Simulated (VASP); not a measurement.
Runs of VASP 6.6.1 on SnTeS. The cell holds a slab with vacuum, 3 atoms: a = 3.374 Å, b = 3.374 Å, c = 32.000 Å, α = 90.00°, β = 90.00°, γ = 120.00°. The cell was built by a generator and needn't be a form met in nature.

```tsv
cell	k mesh	gap on the mesh (eV)	largest force (eV/Å)
P3m1, 105.17 Å³/atom	6 × 6 × 1	none	9.04
P3m1, 119.05 Å³/atom	15 × 15 × 1	none	-
P3m1, 119.12 Å³/atom	15 × 15 × 1	none	0.03
P3m1, 119.12 Å³/atom	6 × 6 × 1	none	(a)
```

Alike in all rows: task single point; level PBE+D3(BJ); potentials or basis VASP PAW PBE potentials, release 64 (Sn_d, S, Te); no spin polarisation; cutoff (eV) 520; smearing gaussian 0.1 eV.

Q: Estimate the missing entries.

A: (a) 0.01.

A k mesh can miss the band edges, and the runs leave out spin-orbit coupling on Sn, Te.

A gap of «none» marks a metal or a gap under the smearing width.

Cost: 4 timed runs behind this (PBE+D3(BJ) single point; inputs of 3 atoms) needed 57 s to 3.7 min of wall time each, on one MPI rank of AMD EPYC 9R45 (Zen 5). Launch command: `mpirun -np 1 vasp_std > vasp.out`. The hosts were shared, so the times are rough.
